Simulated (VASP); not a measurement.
# BaH2 (CdI2 type (invented)) (P-3m1) in VASP: further runs, part 2 of 2

VASP 6.6.1. The steps go on from the part before.

## (5) Relaxation of the atoms, PBEsol (strain hydro of -0.005)

The input, INCAR:

```
ALGO     = Normal         # electronic algorithm
EDIFF    = 1E-7           # SCF threshold, eV
EDIFFG   = -0.002         # ionic threshold
ENCUT    = 520            # plane-wave cutoff, eV
GGA      = PS             # functional
IBRION   = 2              # ionic algorithm
ISIF     = 2              # what is computed and relaxed
ISMEAR   = 0              # smearing method
LASPH    = T              # aspherical terms in the spheres
LCHARG   = F              # write CHGCAR
LREAL    = F              # projectors in reciprocal space
LWAVE    = F              # write WAVECAR
NELM     = 60             # most SCF steps
NSW      = 50             # ionic steps
PREC     = Accurate       # precision mode
SIGMA    = 0.01           # smearing width, eV
```

The input, KPOINTS:

```
k-points
0
Gamma
  9 9 8
```

The input, POSCAR:

```
BaH2
1.0
    3.9436453089      0.0000000000      0.0000000000
   -1.9718226544      3.4152970210      0.0000000000
    0.0000000000      0.0000000000      3.3214132887
Ba H
1 2
Direct
    0.0000000000      0.0000000000      0.0000000000
    0.3333333333      0.6666666667      0.4082210544
    0.6666666667      0.3333333333      0.5917789456
```

Potentials or basis: VASP PAW PBE potentials, release 64 (Ba_sv, H).

Launch:

```bash
cat potpaw_PBE.64/Ba_sv/POTCAR potpaw_PBE.64/H/POTCAR > POTCAR
mpirun -np 1 vasp_std > vasp.out
```

OUTCAR:

```text
EDIFF = 1E-7
   EDIFFG = -0.002
   ENCUT = 520
   GGA = PS
   IBRION = 2
   ISIF = 2
   ISMEAR = 0
   LASPH = T
   LREAL = F
   NELM = 60
   NSW = 50
   PREC = Accurate

 ion  position               nearest neighbor table
   1  0.000  0.000  0.000-   2 2.65   3 2.65   2 2.65   3 2.65   3 2.65   2 2.65
   2  0.333  0.667  0.408-   1 2.65   1 2.65   1 2.65
   3  0.667  0.333  0.592-   1 2.65   1 2.65   1 2.65

  LATTYP: Found a hexagonal cell.
 ALAT       =     3.9436453089
 C/A-ratio  =     0.8422190711

  Lattice vectors:

 A1 = (   3.9436453089,   0.0000000000,   0.0000000000)
 A2 = (  -1.9718226544,   3.4152970210,   0.0000000000)
 A3 = (   0.0000000000,   0.0000000000,   3.3214132887)

Analysis of symmetry for initial positions (statically):
=====================================================================
 Subroutine PRICEL returns:
 Original cell was already a primitive cell.

 Routine SETGRP: Setting up the symmetry group for a
 hexagonal supercell.

 Subroutine GETGRP returns: Found 12 space group operations
 (whereof 12 operations were pure point group operations)
 out of a pool of 24 trial point group operations.

The static configuration has the point symmetry D_3d.

Analysis of symmetry for dynamics (positions and initial velocities):
=====================================================================
 Subroutine PRICEL returns:
 Original cell was already a primitive cell.

 Routine SETGRP: Setting up the symmetry group for a
 hexagonal supercell.

 Subroutine GETGRP returns: Found 12 space group operations
 (whereof 12 operations were pure point group operations)
 out of a pool of 24 trial point group operations.

The dynamic configuration has the point symmetry D_3d.

 Subroutine INISYM returns: Found 12 space group operations
 (whereof 12 operations are pure point group operations),
 and found     1 'primitive' translations

----------------------------------------------------------------------------------------

                                     Primitive cell

  volume of cell :      44.7352

  direct lattice vectors                    reciprocal lattice vectors
     3.943645309  0.000000000  0.000000000     0.253572500  0.146400151  0.000000000
    -1.971822654  3.415297021  0.000000000     0.000000000  0.292800302  0.000000000
     0.000000000  0.000000000  3.321413289     0.000000000  0.000000000  0.301076654

  length of vectors
     3.943645309  3.943645309  3.321413289     0.292800302  0.292800302  0.301076654

  position of ions in fractional coordinates (direct lattice)
     0.000000000  0.000000000  0.000000000
     0.333333333  0.666666667  0.408221054
     0.666666667  0.333333333  0.591778946

  ion indices of the primitive-cell ions
   primitive index   ion index
                 1           1
                 2           2
                 3           3

----------------------------------------------------------------------------------------

 KPOINTS: k-points

Automatic generation of k-mesh.
 Grid dimensions read from file:
 generate k-points for:    9    9    8

 Generating k-lattice:

  Cartesian coordinates                     Fractional coordinates (reciprocal lattice)
     0.028174722  0.016266683  0.000000000     0.111111111  0.000000000  0.000000000
     0.000000000  0.032533367  0.000000000     0.000000000  0.111111111  0.000000000
[... 52 lines left out ...]
   ISPIN  =      1    spin polarized calculation?
   LNONCOLLINEAR =      F non collinear calculations
   LSORBIT =      F    spin-orbit coupling
   LASPH  =      T    aspherical Exc in radial PAW
   ENCUT  =  520.0 eV  38.22 Ry    6.18 a.u.   7.33  7.33  6.18*2*pi/ulx,y,z
   NELM   =     60;   NELMIN=  2; NELMDL= -5     # of ELM steps
   EDIFF  = 0.1E-06   stopping-criterion for ELM
   LREAL  =      F    real-space projection
   EDIFFG = -.2E-02   stopping-criterion for IOM
   NSW    =     50    number of steps for IOM
   IBRION =      2    ionic relax: 0-MD 1-quasi-New 2-CG
   NFREE  =      1    steps in history (QN), initial steepest desc. (CG)
   ISIF   =      2    stress and relaxation
   ISYM   =      2    0-nonsym 1-usesym 2-fastsym
   POTIM  = 0.5000    time-step for ionic-motion
   TEBEG  =    0.0;   TEEND  =   0.0 temperature during run
   PSTRESS=    0.0 pullay stress
   NELECT =      12.0000    total number of electrons
   NUPDOWN=      -1.0000    fix difference up-down
   EMIN   =  10.00;   EMAX   =-10.00  energy-range for DOS
   EFERMI =   0.00;   METHOD = LEGACY
   ISMEAR =     0;   SIGMA  =   0.01  broadening in eV -4-tet -1-fermi 0-gaus
   EFERMI_NEDOS =   21; number of points for ismear=-14 and -15
   IALGO  =     38    algorithm
   IMIX   =      4    mixing-type and parameters
     AMIX     =   0.40;   BMIX     =  1.00
     AMIX_MAG =   1.60;   BMIX_MAG =  1.00
  volume/ion in A,a.u.               =      14.91       100.63
  Fermi-wavevector in a.u.,A,eV,Ry     =   1.055809  1.995190 15.166868  1.114733
  Thomas-Fermi vector in A             =   2.191022
   LORBIT       =      0    0 simple, 1 ext, 2 COOP (PROOUT), +10 PAW based schemes
   GGA     = PS    functional components
   LHFCALC =     F    Hartree Fock is set to
   AEXX    =    0.0000 exact exchange contribution
   IVDW    =     0    specifies the selected vdW correction
   LEPSILON=     F    determine dielectric tensor
   LRPA    =     F    only Hartree local field effects (RPA)
 conjugate gradient relaxation of ions
 non-spin polarized calculation
 Gauss-broadening in eV      SIGMA  =   0.01
  energy-cutoff  :      520.00
  volume of cell :       44.74
 maximum number of plane-waves:      1224
 NGX is ok and might be reduce to    30
   NGX = 15   NGY = 15   NGZ = 13

--------------------------------------- Ionic step        1  -------------------------------------------

 number of electron      12.0000000 magnetization

 Free energy of the ion-electron system (eV)
  ---------------------------------------------------
  ext. energy  EPLUGINS =         0.00000000
  ---------------------------------------------------
  free energy    TOTEN  =        -9.60118577 eV

  energy without entropy =       -9.60117807  energy(sigma->0) =       -9.60118192

------------------------ aborting loop because EDIFF is reached ----------------------------------------

  FORCE on cell =-STRESS in cart. coord.  units (eV):
  Direction    XX          YY          ZZ          XY          YZ          ZX
  --------------------------------------------------------------------------------------
  -------------------------------------------------------------------------------------
  Total        0.5053952      0.5053952      0.6101556      0.0000000      0.0000000      0.0000000
  in kB       18.1005773     18.1005773     21.8525413      0.0000000      0.0000000      0.0000000
  external PRESSURE =      19.3512320 kB  Pullay stress =       0.0000000 kB
[... 172 lines left out ...]
--------------------------------------- Ionic step        6  -------------------------------------------

 number of electron      12.0000001 magnetization

 Free energy of the ion-electron system (eV)
  ---------------------------------------------------
  ext. energy  EPLUGINS =         0.00000000
  ---------------------------------------------------
  free energy    TOTEN  =        -9.60192522 eV

  energy without entropy =       -9.60192504  energy(sigma->0) =       -9.60192513

 E-fermi :   3.0189     XC(G=0):  -9.4898

 val. band max:        2.9959070849   @ k =   0.0000   0.0000   0.1250
 cond. band min:       3.0404080448   @ k =   0.0000   0.0000   0.0000
 fundamental gap:      0.0445009599
 Fermi energy:         3.0188801836

 k-point     1 :       0.0000    0.0000    0.0000
  band No.  band energies     occupation
      1     -25.5455      2.00000
      2     -10.0973      2.00000
      3     -10.0973      2.00000
      4      -9.5413      2.00000
      5      -2.9841      2.00000
      6       2.9881      1.99999
      7       3.0404      0.00233
      8       4.7702      0.00000
      9       4.7702      0.00000
     10      10.3522      0.00000
[... 287 lines left out ...]
 k-point    24 :      -0.1111    0.3333    0.1250
  band No.  band energies     occupation
      1     -25.4075      2.00000
      2     -10.8684      2.00000
      3     -10.2768      2.00000
      4      -9.9223      2.00000
      5      -1.3211      2.00000
      6       0.8699      2.00000
      7       4.2552      0.00000
      8       6.0128      0.00000
      9       7.2849      0.00000
     10       7.9475      0.00000

 [... further k-points ...]

------------------------ aborting loop because EDIFF is reached ----------------------------------------

  FORCE on cell =-STRESS in cart. coord.  units (eV):
  Direction    XX          YY          ZZ          XY          YZ          ZX
  --------------------------------------------------------------------------------------
  -------------------------------------------------------------------------------------
  Total        0.4357999      0.4357999      0.5119989      0.0000000      0.0000000      0.0000000
  in kB       15.6080438     15.6080438     18.3370862      0.0000000      0.0000000      0.0000000
  external PRESSURE =      16.5177246 kB  Pullay stress =       0.0000000 kB
[... 18 lines left out ...]
  FREE ENERGIE OF THE ION-ELECTRON SYSTEM (eV)
  ---------------------------------------------------
  free  energy   TOTEN  =        -9.6019252162 eV

  energy  without entropy=       -9.6019250421  energy(sigma->0) =       -9.60192513

 reached required accuracy - stopping structural energy minimisation
```

It took 2.1 min on 1 thread of Intel Xeon Platinum 8259CL at 2.50GHz (Skylake/Cascade Lake), shared host; peak memory 0.19 GiB.

Results:

```
Free energy               : -9.6019 eV
Energy gained by relaxing : 0.2 meV/atom
Ionic steps               : 6
Pressure after relaxing   : 1.7 GPa
Band gap on the k mesh    : 0.04 eV (least direct gap 0.05 eV)
```

Step by step:
```
step  energy change (eV)  largest force (eV/Å)  pressure (GPa)
   1              0.0000                0.0317            1.94
   2             -0.0001                0.0296            1.92
   3             -0.0003                0.0234            1.86
   4             -0.0006                0.0110            1.75
   5             -0.0006                0.0132            1.54
   6             -0.0007                0.0001            1.65
```

Final structure:
```xyz
3
Lattice="3.9436 0.0000 0.0000 -1.9718 3.4153 0.0000 0.0000 0.0000 3.3214" Properties=species:S:1:pos:R:3 pbc="T T T"
Ba    0.0000    0.0000    0.0000
H     0.0000    2.2769    1.3795
H     1.9718    1.1384    1.9419
```

Caveat: the cell differs from its parent crystal (strain hydro of -0.005); the PAW data sets were made with another functional, which shifts forces and pressure a little; spin-orbit coupling is left out, which moves the levels of the heavy elements.

## (6) Summary

```tsv
task	level	cell	k mesh	gap on the mesh (eV)	pressure (GPa)	largest force (eV/Å)
single point	PBEsol	a = 3.944, b = 3.944, c = 3.321 Å, angles 90.0, 90.0, 120.0°, 3 atoms, atomic positions A	9 × 9 × 8	0.05	1.7	0.01
single point	PBEsol	a = 3.963, b = 3.963, c = 3.338 Å, angles 90.0, 90.0, 120.0°, 3 atoms, atomic positions B	12 × 12 × 10	none	1.3	0.01
single point	r2SCAN	a = 3.963, b = 3.963, c = 3.338 Å, angles 90.0, 90.0, 120.0°, 3 atoms, atomic positions B	12 × 12 × 10	0.55	3.8	0.04
relaxation of the atoms	PBEsol	atoms relaxed from a = 3.944, b = 3.944, c = 3.321 Å, angles 90.0, 90.0, 120.0°, 3 atoms, atomic positions B	9 × 9 × 8	0.04	1.7	-
```

Alike in all rows: potentials or basis VASP PAW PBE potentials, release 64 (Ba_sv, H); no spin polarisation; cutoff (eV) 520; smearing gaussian 0.01 eV.

Caveats: the PAW data sets were made with another functional, which shifts forces and pressure a little; spin-orbit coupling is left out, which moves the levels of the heavy elements; the cell stands under pressure (at least some runs).

Absolute energies hang on the potentials; compare differences alone.
